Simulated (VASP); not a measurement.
# MnPbS3 (Pm-3m) in VASP: single point with LDA

Aim: the single point of MnPbS3 with LDA.

Everything below comes from runs of VASP 6.6.1. Logs are shortened: lines on timing, memory, paths and dates and some standing lists are left out, and cuts for length are marked.

### 1 The cell of the first run

The structure is cubic, space group Pm-3m (No. 221). The conventional cell has a = 4.462 Å, b = 4.462 Å, c = 4.462 Å, α = 90.00°, β = 90.00°, γ = 90.00°. Within 4.2 Å of Pb (site symmetry m-3m) lie 12 S at 3.15 Å and 8 Mn at 3.86 Å. Mn (site symmetry m-3m) has 6 S at 2.23 Å within 3.0 Å. Within 3.0 Å of S (site symmetry 4/mmm) lie 2 Mn at 2.23 Å.

### 2 Single point, LDA

File INCAR:

```
PREC = Accurate ; ENCUT = 520
EDIFF = 1E-7 ; ISMEAR = 0
SIGMA = 0.08 ; LREAL = False
LASPH = True ; NELM = 60
ALGO = Normal ; ISIF = 2
LWAVE = False ; LCHARG = False
GGA = CA ; NBANDS = 30
```

File KPOINTS:

```
regular mesh
0
Gamma
  6 6 6
```

File POSCAR:

```
MnPbS3
1.0
    0.0000000000     -4.4616752900      0.0000000000
    0.0000000000      0.0000000000      4.4616752900
   -4.4616752900      0.0000000000      0.0000000000
Pb Mn S
1 1 3
Direct
    0.0000000000      0.0000000000      0.0000000000
    0.5000000000      0.5000000000      0.5000000000
    0.5000000000      0.5000000000      0.0000000000
    0.5000000000      0.0000000000      0.5000000000
    0.0000000000      0.5000000000      0.5000000000
```

Potentials or basis: VASP PAW LDA potentials, release 64 (Pb_d, Mn_pv, S).

The run is started by

```
$ cat potpaw_LDA.64/Pb_d/POTCAR potpaw_LDA.64/Mn_pv/POTCAR potpaw_LDA.64/S/POTCAR > POTCAR
$ mpirun -np 1 vasp_std > vasp.out
```

OUTCAR:

```text
PREC = Accurate
   ENCUT = 520
   EDIFF = 1E-7
   ISMEAR = 0
   LREAL = False
   LASPH = True
   NELM = 60
   ISIF = 2
   GGA = CA

 ion  position               nearest neighbor table
   1  0.000  0.000  0.000-   3 3.15   4 3.15   5 3.15   4 3.15   5 3.15   3 3.15   5 3.15   5 3.15
                             3 3.15   4 3.15   4 3.15   3 3.15
   2  0.500  0.500  0.500-   3 2.23   4 2.23   5 2.23   3 2.23   4 2.23   5 2.23
   3  0.500  0.500  0.000-   2 2.23   2 2.23   1 3.15   1 3.15   1 3.15   1 3.15
   4  0.500  0.000  0.500-   2 2.23   2 2.23   1 3.15   1 3.15   1 3.15   1 3.15
   5  0.000  0.500  0.500-   2 2.23   2 2.23   1 3.15   1 3.15   1 3.15   1 3.15

  LATTYP: Found a simple cubic cell.
 ALAT       =     4.4616752900

  Lattice vectors:

 A1 = (   0.0000000000,  -4.4616752900,   0.0000000000)
 A2 = (   0.0000000000,   0.0000000000,   4.4616752900)
 A3 = (  -4.4616752900,   0.0000000000,   0.0000000000)

Analysis of symmetry for initial positions (statically):
=====================================================================
 Subroutine PRICEL returns:
 Original cell was already a primitive cell.

 Routine SETGRP: Setting up the symmetry group for a
 simple cubic supercell.

 Subroutine GETGRP returns: Found 48 space group operations
 (whereof 48 operations were pure point group operations)
 out of a pool of 48 trial point group operations.

The static configuration has the point symmetry O_h .

Analysis of symmetry for dynamics (positions and initial velocities):
=====================================================================
 Subroutine PRICEL returns:
 Original cell was already a primitive cell.

 Routine SETGRP: Setting up the symmetry group for a
 simple cubic supercell.

 Subroutine GETGRP returns: Found 48 space group operations
 (whereof 48 operations were pure point group operations)
 out of a pool of 48 trial point group operations.

The dynamic configuration has the point symmetry O_h .

 Subroutine INISYM returns: Found 48 space group operations
 (whereof 48 operations are pure point group operations),
 and found     1 'primitive' translations

----------------------------------------------------------------------------------------

                                     Primitive cell

  volume of cell :      88.8165

  direct lattice vectors                    reciprocal lattice vectors
     0.000000000 -4.461675290  0.000000000     0.000000000 -0.224131057  0.000000000
     0.000000000  0.000000000  4.461675290     0.000000000  0.000000000  0.224131057
    -4.461675290  0.000000000  0.000000000    -0.224131057  0.000000000  0.000000000

  length of vectors
     4.461675290  4.461675290  4.461675290     0.224131057  0.224131057  0.224131057

  position of ions in fractional coordinates (direct lattice)
     0.000000000  0.000000000  0.000000000
     0.500000000  0.500000000  0.500000000
     0.500000000  0.500000000  0.000000000
     0.500000000  0.000000000  0.500000000
     0.000000000  0.500000000  0.500000000

  ion indices of the primitive-cell ions
   primitive index   ion index
                 1           1
                 2           2
                 3           3
                 4           4
                 5           5

----------------------------------------------------------------------------------------

 KPOINTS: regular mesh

Automatic generation of k-mesh.
 Grid dimensions read from file:
 generate k-points for:    6    6    6

 Generating k-lattice:

  Cartesian coordinates                     Fractional coordinates (reciprocal lattice)
     0.000000000 -0.037355176  0.000000000     0.166666667  0.000000000  0.000000000
     0.000000000  0.000000000  0.037355176     0.000000000  0.166666667  0.000000000
    -0.037355176  0.000000000  0.000000000     0.000000000  0.000000000  0.166666667

  Length of vectors
     0.037355176  0.037355176  0.037355176

  Shift w.r.t. Gamma in fractional coordinates (k-lattice)
     0.000000000  0.000000000  0.000000000

 Subroutine IBZKPT returns following result:
 ===========================================

 Found     20 irreducible k-points:

 Following reciprocal coordinates:
            Coordinates               Weight
  0.000000  0.000000  0.000000      1.000000
  0.166667  0.000000  0.000000      6.000000
  0.333333  0.000000  0.000000      6.000000
  0.500000  0.000000  0.000000      3.000000
  0.166667  0.166667  0.000000     12.000000
  0.333333  0.166667  0.000000     24.000000
[... 12 lines left out ...]
  0.500000  0.500000  0.333333      6.000000
  0.500000  0.500000  0.500000      1.000000
   k-points           NKPTS =     20   k-points in BZ     NKDIM =     20   number of bands    NBANDS=     30
   number of dos      NEDOS =    301   number of ions     NIONS =      5
   total plane-waves  NPLWV =  46656
   dimension x,y,z NGX =    36 NGY =   36 NGZ =   36
   dimension x,y,z NGXF=    72 NGYF=   72 NGZF=   72
   ions per type =               1   1   3
   NGX,Y,Z   is equivalent  to a cutoff of  13.41, 13.41, 13.41 a.u.
   NGXF,Y,Z  is equivalent  to a cutoff of  26.83, 26.83, 26.83 a.u.
 SYSTEM =  unknown system
   PREC   = accura    normal or accurate (medium, high low for compatibility)
   ISTART =      0    job   : 0-new  1-cont  2-samecut
   ICHARG =      2    charge: 1-file 2-atom 10-const
   ISPIN  =      1    spin polarized calculation?
   LNONCOLLINEAR =      F non collinear calculations
   LSORBIT =      F    spin-orbit coupling
   LASPH  =      T    aspherical Exc in radial PAW
   ENCUT  =  520.0 eV  38.22 Ry    6.18 a.u.   8.30  8.30  8.30*2*pi/ulx,y,z
   NELM   =     60;   NELMIN=  2; NELMDL= -5     # of ELM steps
   EDIFF  = 0.1E-06   stopping-criterion for ELM
   LREAL  =      F    real-space projection
   EDIFFG = 0.1E-05   stopping-criterion for IOM
   NSW    =      0    number of steps for IOM
   IBRION =     -1    ionic relax: 0-MD 1-quasi-New 2-CG
   NFREE  =      0    steps in history (QN), initial steepest desc. (CG)
   ISIF   =      2    stress and relaxation
   ISYM   =      2    0-nonsym 1-usesym 2-fastsym
   POTIM  = 0.5000    time-step for ionic-motion
   TEBEG  =    0.0;   TEEND  =   0.0 temperature during run
   PSTRESS=    0.0 pullay stress
   NELECT =      45.0000    total number of electrons
   NUPDOWN=      -1.0000    fix difference up-down
   EMIN   =  10.00;   EMAX   =-10.00  energy-range for DOS
   EFERMI =   0.00;   METHOD = LEGACY
   ISMEAR =     0;   SIGMA  =   0.08  broadening in eV -4-tet -1-fermi 0-gaus
   EFERMI_NEDOS =   21; number of points for ismear=-14 and -15
   IALGO  =     38    algorithm
   IMIX   =      4    mixing-type and parameters
     AMIX     =   0.40;   BMIX     =  1.00
     AMIX_MAG =   1.60;   BMIX_MAG =  1.00
  volume/ion in A,a.u.               =      17.76       119.87
  Fermi-wavevector in a.u.,A,eV,Ry     =   1.305112  2.466304 23.175031  1.703317
  Thomas-Fermi vector in A             =   2.436003
   LORBIT       =      0    0 simple, 1 ext, 2 COOP (PROOUT), +10 PAW based schemes
   GGA     = CA    functional components
   LHFCALC =     F    Hartree Fock is set to
   AEXX    =    0.0000 exact exchange contribution
   IVDW    =     0    specifies the selected vdW correction
   LEPSILON=     F    determine dielectric tensor
   LRPA    =     F    only Hartree local field effects (RPA)
 non-spin polarized calculation
 Gauss-broadening in eV      SIGMA  =   0.08
  energy-cutoff  :      520.00
  volume of cell :       88.82
 maximum number of plane-waves:      2440
 NGX is ok and might be reduce to    36
   NGX = 17   NGY = 17   NGZ = 17

 number of electron      44.9999996 magnetization

 Free energy of the ion-electron system (eV)
  ---------------------------------------------------
  ext. energy  EPLUGINS =         0.00000000
  ---------------------------------------------------
  free energy    TOTEN  =       -28.98574786 eV

  energy without entropy =      -28.95925342  energy(sigma->0) =      -28.97250064

 E-fermi :   7.3838     XC(G=0): -11.2980

 val. band max:        7.3582617272   @ k =   0.3333   0.1667   0.0000
 cond. band min:       7.3952622423   @ k =   0.3333   0.1667   0.0000
 fundamental gap:      0.0370005151
 Fermi energy:         7.3838168801

 k-point     1 :       0.0000    0.0000    0.0000
  band No.  band energies     occupation
      1     -40.5700      2.00000
      2     -40.5700      2.00000
      3     -40.5700      2.00000
      4      -9.5548      2.00000
      5      -9.5548      2.00000
      6      -9.5148      2.00000
[... 22 lines left out ...]
     29      12.5336      0.00000
     30      12.6860      0.00000

 k-point     2 :       0.1667    0.0000    0.0000
  band No.  band energies     occupation
      1     -40.5704      2.00000
      2     -40.5700      2.00000
      3     -40.5700      2.00000
      4      -9.5511      2.00000
      5      -9.5467      2.00000
      6      -9.5187      2.00000
[... 22 lines left out ...]
     29      11.8836      0.00000
     30      13.0520      0.00000

 k-point     3 :       0.3333    0.0000    0.0000
  band No.  band energies     occupation
      1     -40.5711      2.00000
      2     -40.5700      2.00000
      3     -40.5700      2.00000
      4      -9.5435      2.00000
      5      -9.5307      2.00000
      6      -9.5263      2.00000
[... 22 lines left out ...]
     29      11.0534      0.00000
     30      14.1412      0.00000

 k-point     4 :       0.5000    0.0000    0.0000
  band No.  band energies     occupation
      1     -40.5715      2.00000
      2     -40.5700      2.00000
      3     -40.5700      2.00000
      4      -9.5397      2.00000
      5      -9.5301      2.00000
      6      -9.5301      2.00000
[... 484 lines left out ...]
     29      12.4879      0.00000
     30      14.9286      0.00000

 k-point    19 :       0.5000    0.5000    0.3333
  band No.  band energies     occupation
      1     -40.5714      2.00000
      2     -40.5714      2.00000
      3     -40.5711      2.00000
      4      -9.5763      2.00000
      5      -9.5630      2.00000
      6      -9.5630      2.00000
[... 22 lines left out ...]
     29      12.5392      0.00000
     30      14.6618      0.00000

 k-point    20 :       0.5000    0.5000    0.5000
  band No.  band energies     occupation
      1     -40.5714      2.00000
      2     -40.5714      2.00000
      3     -40.5714      2.00000
      4      -9.5742      2.00000
      5      -9.5742      2.00000
      6      -9.5742      2.00000
[... 22 lines left out ...]
     29      13.1102      0.00000
     30      14.2118      0.00000

------------------------ aborting loop because EDIFF is reached ----------------------------------------

  FORCE on cell =-STRESS in cart. coord.  units (eV):
  Direction    XX          YY          ZZ          XY          YZ          ZX
  --------------------------------------------------------------------------------------
  -------------------------------------------------------------------------------------
  Total        0.0145224      0.0145224      0.0145224      0.0000000      0.0000000      0.0000000
  in kB        0.2619722      0.2619722      0.2619722      0.0000000      0.0000000      0.0000000
  external PRESSURE =       0.2619722 kB  Pullay stress =       0.0000000 kB

 VOLUME and BASIS-vectors are now :
 -----------------------------------------------------------------------------
  energy-cutoff  :      520.00
  volume of cell :       88.82
      direct lattice vectors                 reciprocal lattice vectors
     0.000000000 -4.461675290  0.000000000     0.000000000 -0.224131057  0.000000000
     0.000000000  0.000000000  4.461675290     0.000000000  0.000000000  0.224131057
    -4.461675290  0.000000000  0.000000000    -0.224131057  0.000000000  0.000000000

 POSITION                                       TOTAL-FORCE (eV/Angst)
 -----------------------------------------------------------------------------------
      0.00000      0.00000      0.00000         0.000000      0.000000      0.000000
     -2.23084     -2.23084      2.23084         0.000000      0.000000      0.000000
      0.00000     -2.23084      2.23084         0.000000      0.000000      0.000000
     -2.23084     -2.23084      0.00000         0.000000      0.000000      0.000000
     -2.23084      0.00000      2.23084         0.000000      0.000000      0.000000
 -----------------------------------------------------------------------------------
    total drift:                               -0.000000     -0.000000      0.000000

  FREE ENERGIE OF THE ION-ELECTRON SYSTEM (eV)
  ---------------------------------------------------
  free  energy   TOTEN  =       -28.9857478552 eV

  energy  without entropy=      -28.9592534228  energy(sigma->0) =      -28.97250064
```

Run time: 56 s. Hardware: 1 thread of Intel Xeon Platinum 8375C at 2.90GHz (Ice Lake), shared host; peak memory 0.2 GiB.

What came out:

* Free energy: -28.9857 eV
* Pressure: 0.0 GPa

Caveat: spin-orbit coupling is left out, which moves the levels of the heavy elements; the run has no spin polarisation; semilocal functionals often make such compounds metallic where correlation or magnetic order opens a gap, which also shifts bond lengths.
